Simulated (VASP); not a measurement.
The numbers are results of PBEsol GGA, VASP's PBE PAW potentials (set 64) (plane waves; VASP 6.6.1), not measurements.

The input files of a VASP run:

**POSCAR**
```
ZrSe2
1.0
  3.7390109627   0.0000000000   0.0000000000
 -1.8695054814   3.2380780177   0.0000000000
  0.0000000000   0.0000000000   6.1226100555
Zr Se
1 2
Cart
  0.0000000000   0.0000000000   0.0000000000
 -0.0000018695   2.1587197578   1.5839212216
  1.8695073508   1.0793582599   4.5386888339
```

INCAR:
```
SYSTEM = ZrSe2
PREC = Accurate
ENCUT = 530
EDIFF = 1E-7
NELM = 100
ALGO = Normal
LREAL = .FALSE.
LASPH = .TRUE.
ISMEAR = 0
SIGMA = 0.05
GGA = PS
LMAXMIX = 4
LWAVE = .FALSE.
LCHARG = .FALSE.
IBRION = 6
ISIF = 3
NFREE = 2
POTIM = 0.015
NSW = 1
KBLOWUP = .FALSE.
```

**KPOINTS**
```
Automatic mesh
0
Gamma
6 6 4
0 0 0
```

POTCAR, in this order: Zr_sv Se (PBE.64 set). Program: vasp_std.

What VASP printed:

### OUTCAR
```


   1 f  =    7.368953 THz    46.300496 2PiTHz  245.801808 cm-1    30.475526 meV

   2 f  =    5.607182 THz    35.230964 2PiTHz  187.035464 cm-1    23.189432 meV

   3 f  =    4.284836 THz    26.922419 2PiTHz  142.926747 cm-1    17.720650 meV

   4 f  =    4.284835 THz    26.922415 2PiTHz  142.926727 cm-1    17.720648 meV

   5 f  =    2.465711 THz    15.492521 2PiTHz   82.247277 cm-1    10.197358 meV

   6 f  =    2.465711 THz    15.492519 2PiTHz   82.247265 cm-1    10.197357 meV

   7 f/i=    0.000079 THz     0.000495 2PiTHz    0.002628 cm-1     0.000326 meV

   8 f/i=    0.004577 THz     0.028757 2PiTHz    0.152665 cm-1     0.018928 meV

   9 f/i=    0.004577 THz     0.028757 2PiTHz    0.152665 cm-1     0.018928 meV

 ELASTIC MODULI CONTR FROM IONIC RELAXATION (kBar)
 Direction    XX          YY          ZZ          XY          YZ          ZX
 --------------------------------------------------------------------------------
 XX        -444.0643   -263.5037   -582.0705      0.0000    232.7930     -0.0000
 YY        -263.5037   -444.0641   -582.0703      0.0000   -232.7929      0.0000
 ZZ        -582.0705   -582.0703   -957.6634      0.0000      0.0000      0.0000
 XY           0.0000      0.0000      0.0000    -90.2802      0.0000    232.7928
 YZ         232.7930   -232.7929      0.0000      0.0000   -600.2703      0.0000
 ZX          -0.0000      0.0000      0.0000    232.7928      0.0000   -600.2694
 --------------------------------------------------------------------------------

 TOTAL ELASTIC MODULI (kBar)
 Direction    XX          YY          ZZ          XY          YZ          ZX
 --------------------------------------------------------------------------------
 XX        1019.0916    179.2821     39.3299     -0.0000    -13.8142      0.0000
 YY         179.2821   1019.0910     39.3299     -0.0000     13.8142     -0.0000
 ZZ          39.3299     39.3299    264.9931     -0.0000      0.0000      0.0000
 XY          -0.0000     -0.0000     -0.0000    419.9046     -0.0000    -13.8143
 YZ         -13.8142     13.8142      0.0000     -0.0000     83.0672     -0.0000
 ZX           0.0000     -0.0000      0.0000    -13.8143     -0.0000     83.0677
 --------------------------------------------------------------------------------
```
(Selected blocks of OUTCAR.)

Without a dispersion term in the relaxation, distances and binding between the weakly bound layers, chains or molecules are unreliable, and so is what depends on them.

The structure comes from a measured ZrSe2 entry (P-3m1) of the Crystallography Open Database, whose conditions weren't checked. It was relaxed first.
